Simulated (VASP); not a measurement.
Mo2Se3S:

```
CELL_PARAMETERS angstrom
3.26551 0.00000 0.00000
-1.63275 2.82801 0.00000
0.00000 0.00000 12.69931
ATOMIC_POSITIONS crystal
Mo 0.33333 0.66667 0.25000
Mo 0.66667 0.33333 0.75000
Se 0.33333 0.66667 0.62300
Se 0.66667 0.33333 0.12300
Se 0.33333 0.66667 0.87700
S 0.66667 0.33333 0.37700
```

The cell was built by a generator and needn't be a form met in nature.

```yaml
Program: VASP 6.6.1
Task: relaxation of cell and atoms
Functional: PBE
Dispersion: D3(BJ)
Potentials_or_basis: VASP PAW PBE potentials, release 64 (Mo_sv, Se, S)
Cutoff: 600 eV
k_mesh: 9 × 9 × 2
Occupations: gaussian, width 0.03 eV
Spin: no spin polarisation
```

At the start: pressure 1.9 GPa; volume 19.55 Å³/atom.

Question: Where does the relaxation end?

Answer: Over 43 steps the energy falls by 35.0 meV/atom and the volume is 19.10 Å³/atom (-2.3 %); space group P3m1 (No. 156, to 0.05 Å).

The path:
```
step  energy change (eV)  largest force (eV/Å)  pressure (GPa)  volume (Å³)
   1              0.0000                2.4710            1.86       117.28
   3             -0.1656                0.4740           -2.17       119.19
   5             -0.1910                0.4017            0.19       116.95
   7             -0.2004                0.1018            0.04       116.59
   9             -0.2026                0.0928           -0.67       116.65
  11             -0.2048                0.1509           -0.46       116.15
  13             -0.2073                0.1812           -0.05       115.21
  15             -0.2088                0.0824           -0.03       114.78
  17             -0.2090                0.0298            0.00       114.64
  19             -0.2091                0.0300            0.05       114.60
  21             -0.2095                0.0307            0.07       114.53
  23             -0.2095                0.0304            0.08       114.50
  25             -0.2097                0.0158           -0.03       114.53
  27             -0.2098                0.0227           -0.17       114.57
  29             -0.2100                0.0277            0.02       114.33
  31             -0.2100                0.0257           -0.04       114.42
  33             -0.2100                0.0275            0.00       114.35
  35             -0.2100                0.0130            0.06       114.34
  37             -0.2101                0.0202            0.00       114.45
  39             -0.2101                0.0258           -0.06       114.52
  41             -0.2101                0.0131           -0.04       114.57
  43             -0.2101                0.0092           -0.03       114.61
```

Final structure:
```
Mo Se S
1.0
     3.24543    0.00000    0.00000
    -1.62271    2.81062    0.00000
     0.00000    0.00000   12.56478
Mo Se S
2 3 1
Direct
  0.33333 0.66667 0.25717
  0.66667 0.33333 0.74773
  0.33333 0.66667 0.61334
  0.66667 0.33333 0.12180
  0.33333 0.66667 0.88188
  0.66667 0.33333 0.37808
```

The PBE+D3(BJ) cell relaxation behind this (6 atoms in its input) took 21 min of wall time on 4 MPI ranks of Intel Xeon Platinum 8259CL (Skylake/Cascade Lake). Command: `mpirun -np 4 vasp_std > vasp.out`. The host was shared with other jobs.
